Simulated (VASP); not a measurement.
Wanted: the native input for a VASP 6.6.1 run.

```yaml
Task: density of states
Functional: PBE
Potentials_or_basis: VASP PAW PBE potentials, release 64 (Be, Cd, O)
Cutoff: 520 eV
k_mesh: 6 × 6 × 4
Occupations: gaussian, width 0.03 eV
Spin: no spin polarisation
k_mesh_for_the_DOS: 9 × 9 × 6
Occupations_for_the_DOS: tetrahedron
Further_INCAR_settings: ALGO = Normal; EDIFF = 1e-07; NBANDS = 51
```

BeCdO2:

```
Be Cd O
1.0
     5.07908    0.00000    0.00000
    -2.53954    4.39861    0.00000
     0.00000    0.00000    5.72527
Be Cd O
3 3 6
Direct
  0.43478 0.00000 0.83333
  0.56522 0.56522 0.50000
  0.00000 0.43478 0.16667
  0.66455 0.66455 0.00000
  0.33545 0.00000 0.33333
  0.00000 0.33545 0.66667
  0.42075 0.28980 0.71567
  0.13095 0.71020 0.95100
  0.86905 0.57925 0.38234
  0.57925 0.86905 0.61766
  0.28980 0.42075 0.28433
  0.71020 0.13095 0.04900
```

The cell was built by a generator and needn't be a form met in nature.

These files were run (other wordings do the same):

POSCAR

```
BeCdO2                                  
1.0
    5.0790779144      0.0000000000      0.0000000000
   -2.5395389573      4.3986104977      0.0000000000
    0.0000000000      0.0000000000      5.7252748737
  Be              Cd              O             
     3     3     6
Direct
     0.4347804090672958    0.0000000000000000    0.8333333300000021
     0.5652195909327041    0.5652195909327041    0.5000000000000000
     0.0000000000000000    0.4347804090672958    0.1666666699999979
     0.6645451344981399    0.6645451344981399    0.0000000000000000
     0.3354548655018601    0.0000000000000000    0.3333333300000021
     0.0000000000000000    0.3354548655018601    0.6666666699999979
     0.4207508269373360    0.2898049362482008    0.7156714396264476
     0.1309458906891423    0.7101950637517992    0.9509952203735494
     0.8690541093108578    0.5792491730626640    0.3823381096264526
     0.5792491730626640    0.8690541093108578    0.6176618903735474
     0.2898049362482008    0.4207508269373360    0.2843285603735524
     0.7101950637517992    0.1309458906891423    0.0490047796264505
```

INCAR.step1

```
  PREC = Accurate
  ENCUT = 520
  EDIFF = 1E-7
  ISMEAR = 0
  SIGMA = 0.03
  LREAL = False
  LASPH = True
  NELM = 100
  ALGO = Normal
  ISIF = 2
  LWAVE = False
  LCHARG = True
  GGA = PE
  NBANDS = 51
  KPAR = 4
```

KPOINTS.step1

```
regular mesh
0
Gamma
  6 6 4
```

INCAR.step2

```
  PREC = Accurate
  ENCUT = 520
  EDIFF = 1E-7
  ISMEAR = -5
  SIGMA = 0.03
  LREAL = False
  LASPH = True
  NELM = 100
  ALGO = Normal
  ISIF = 2
  LWAVE = False
  LCHARG = False
  GGA = PE
  LORBIT = 10
  NBANDS = 51
  KPAR = 4
  NEDOS = 1001
  ICHARG = 11
```

KPOINTS.step2

```
regular mesh
0
Gamma
  9 9 6
```

Potentials or basis: VASP PAW PBE potentials, release 64 (Be, Cd, O).

Command:

```console
$ cat potpaw_PBE.64/Be/POTCAR potpaw_PBE.64/Cd/POTCAR potpaw_PBE.64/O/POTCAR > POTCAR
$ cp INCAR.step1 INCAR
$ cp KPOINTS.step1 KPOINTS
$ mpirun -np 4 vasp_std > vasp.out
$ cp INCAR.step2 INCAR
$ cp KPOINTS.step2 KPOINTS
$ mpirun -np 4 vasp_std > vasp.out
```

It gave:

```yaml
Valence_electrons_inside_the_program's_atomic_spheres: Be 1.14; Cd 10.22; O 5.05
```

It took 94 s on 4 MPI ranks on Intel(R) Xeon(R) Platinum 8559C (Emerald Rapids), on a shared host, peak memory 0.45 GiB a rank.
